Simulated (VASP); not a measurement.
These are PBE GGA, VASP's PBE PAW potentials (set 64) (plane waves; VASP) values and carry that method's errors.

A VASP calculation is set up with these files.

### KPOINTS
```
Automatic mesh
0
Gamma
10 10 6
0 0 0
```

INCAR:
```
SYSTEM = Gd
PREC = Accurate
ENCUT = 480
EDIFF = 1E-7
NELM = 100
ALGO = Normal
LREAL = .FALSE.
LASPH = .TRUE.
ISMEAR = 1
SIGMA = 0.1
GGA = PE
LMAXMIX = 6
LWAVE = .FALSE.
LCHARG = .FALSE.
ISIF = 2
```

File POSCAR:
```
Gd
1
    1.8273845552    -3.1651226744    -0.0000000000
    1.8273845552     3.1651226744     0.0000000000
    0.0000000000    -0.0000000000     5.7100685706
Gd
2
Direct
  0.3333330000   0.6666670000   0.2500000000
  0.6666670000   0.3333330000   0.7850258491
```

POTCAR, in this order: Gd_3 (PBE.64 set). Program: vasp_std.

Output of the run:

File OUTCAR:
```
 ion  position               nearest neighbor table
   1  0.333  0.667  0.250-   2 3.39   2 3.39   2 3.39   2 3.71   2 3.71   2 3.71
   2  0.667  0.333  0.785-   1 3.39   1 3.39   1 3.39   1 3.71   1 3.71   1 3.71
  LATTYP: Found a hexagonal cell.
 ALAT       =     3.6547689197
 C/A-ratio  =     1.5623610401
 Subroutine PRICEL returns:
 Original cell was already a primitive cell.
 Subroutine GETGRP returns: Found 12 space group operations
The static configuration has the point symmetry C_3v.
 The point group associated with its full space group is D_3d.
The dynamic configuration has the point symmetry C_3v.
 Subroutine INISYM returns: Found 12 space group operations
 Subroutine IBZKPT returns following result:
 Found     72 irreducible k-points:

 Following reciprocal coordinates:
            Coordinates               Weight
  0.000000  0.000000  0.000000      1.000000
  0.100000 -0.000000  0.000000      6.000000
  0.200000 -0.000000  0.000000      6.000000
  0.300000 -0.000000  0.000000      6.000000
  0.400000 -0.000000  0.000000      6.000000
  0.500000  0.000000  0.000000      3.000000
  0.100000  0.100000  0.000000      6.000000
...
```

File OSZICAR:
```
       N       E                     dE             d eps       ncg     rms          rms(c)
DAV:   1     0.378683673030E+02    0.37868E+02   -0.85697E+03  1872   0.115E+03
DAV:   2    -0.739896646308E+01   -0.45267E+02   -0.44151E+02  2027   0.229E+02
DAV:   3    -0.915352073665E+01   -0.17546E+01   -0.16305E+01  2587   0.270E+01
DAV:   4    -0.918530593809E+01   -0.31785E-01   -0.31700E-01  2295   0.384E+00
DAV:   5    -0.918624249012E+01   -0.93655E-03   -0.93628E-03  2837   0.505E-01    0.227E+01
DAV:   6    -0.909771604361E+01    0.88526E-01   -0.42140E-01  1972   0.363E+00    0.133E+01
DAV:   7    -0.910558283757E+01   -0.78668E-02   -0.53196E-02  2242   0.190E+00    0.189E+00
DAV:   8    -0.910626595235E+01   -0.68311E-03   -0.32478E-03  2377   0.391E-01    0.175E-01
DAV:   9    -0.910612893913E+01    0.13701E-03   -0.96310E-04  2102   0.222E-01    0.769E-02
DAV:  10    -0.910612565282E+01    0.32863E-05   -0.54096E-05  2530   0.506E-02    0.201E-02
DAV:  11    -0.910612489991E+01    0.75291E-06   -0.65228E-06  2359   0.189E-02    0.217E-02
DAV:  12    -0.910612570027E+01   -0.80037E-06   -0.90798E-07  2275   0.664E-03    0.184E-03
DAV:  13    -0.910612573020E+01   -0.29929E-07   -0.47247E-08  1332   0.148E-03
   1 F= -.91061257E+01 E0= -.91059401E+01  d E =-.556762E-03
```

OUTCAR:
```
------------------------ aborting loop because EDIFF is reached ----------------------------------------
  FORCE on cell =-STRESS in cart. coord.  units (eV):
  Direction    XX          YY          ZZ          XY          YZ          ZX
  --------------------------------------------------------------------------------------
  Total       -0.1337640     -0.1337639      0.4422544      0.0000000      0.0000000      0.0000000
  in kB       -3.2445754     -3.2445750     10.7273122      0.0000000      0.0000000      0.0000000
  external PRESSURE =       1.4127206 kB  Pullay stress =       0.0000000 kB
  volume of cell :       66.05
      direct lattice vectors                 reciprocal lattice vectors
     1.827384555 -3.165122674  0.000000000     0.273615096 -0.157971760  0.000000000
     1.827384555  3.165122674  0.000000000     0.273615096  0.157971760  0.000000000
     0.000000000  0.000000000  5.710068571     0.000000000  0.000000000  0.175129245
 POSITION                                       TOTAL-FORCE (eV/Angst)
 -----------------------------------------------------------------------------------
      1.82738      1.05504      1.42752         0.000000      0.000000      0.612598
      1.82738     -1.05504      4.48255        -0.000000     -0.000000     -0.612598
 -----------------------------------------------------------------------------------
    total drift:                                0.000000     -0.000007     -0.000002
  FREE ENERGIE OF THE ION-ELECTRON SYSTEM (eV)
  ---------------------------------------------------
  free  energy   TOTEN  =        -9.1061257302 eV

  energy  without entropy=       -9.1055689680  energy(sigma->0) =       -9.10594014
```
(Selected blocks of OUTCAR.)

The 4f electrons are frozen in the core of the lanthanide potential, so 4f levels, which can set the real gap, and their magnetism are missing.

The compound is Gd in the hcp structure. This cell was strained or had an atom moved on purpose.
